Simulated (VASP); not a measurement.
A convergence study with VASP on Ga (atoms displaced from the space group 64 structure): a few settings are varied, all else stays as given below, so the limit is that of these other settings. The cell's lengths are 1 % over those of the tabulated start and one atom is moved, so it is off equilibrium.

```xyz
4
Lattice="2.2826 -3.8683 0.0000 2.2826 3.8683 0.0000 0.0000 0.0000 4.5753" Properties=species:S:1:pos:R:3 pbc="T T T"
Ga     2.2826     2.6699     4.2047
Ga     2.2826     1.1984     1.9171
Ga     2.2826    -1.1984     2.6582
Ga     2.3432    -2.6699     0.3706
```

These are PBE GGA, VASP's PBE PAW potentials (set 64) (plane waves; VASP 6.6.1) values and carry that method's errors. The last row used: LREAL = Auto, 600 eV cut-off, 7×7×6 Γ-centred mesh, first-order Methfessel-Paxton smearing of 0.10 eV, potentials Ga_d.

```csv
setting,E (eV/atom),pressure (GPa),largest force (eV/Å),plane waves
"ENCUT = 300, LREAL = .FALSE., PREC = Normal",-2.9032,0.29,0.164,967
"ENCUT = 400, LREAL = .FALSE., PREC = Normal",-2.9010,-0.03,0.160,1509
"ENCUT = 500, LREAL = .FALSE., PREC = Normal",-2.9021,0.41,0.162,2070
"ENCUT = 600, LREAL = .FALSE., PREC = Normal",-2.9019,0.34,0.161,2716
"ENCUT = 500, LREAL = .FALSE., PREC = Accurate",-2.9020,0.41,0.162,2070
"ENCUT = 600, LREAL = .FALSE., PREC = Accurate",-2.9019,0.35,0.162,2716
"ENCUT = 300, LREAL = Auto, PREC = Normal",-2.9040,0.27,0.163,967
"ENCUT = 400, LREAL = Auto, PREC = Normal",-2.9016,-0.04,0.160,1509
"ENCUT = 500, LREAL = Auto, PREC = Normal",-2.9024,0.41,0.162,2070
"ENCUT = 600, LREAL = Auto, PREC = Normal",-2.9017,0.35,0.159,2716
"ENCUT = 300, LREAL = Auto, PREC = Accurate",-2.9032,0.27,0.161,967
"ENCUT = 400, LREAL = Auto, PREC = Accurate",-2.9016,-0.02,0.161,1509
"ENCUT = 500, LREAL = Auto, PREC = Accurate",-2.9028,0.41,0.162,2070
"ENCUT = 600, LREAL = Auto, PREC = Accurate",-2.9024,0.35,0.162,2716
```

Left out are rungs that failed or repeat a setting and relaxations that didn't move; long series are thinned to 24 rows.

The compound is Ga in the alpha structure. The cell was not relaxed at this level, it is distorted from the ideal structure.
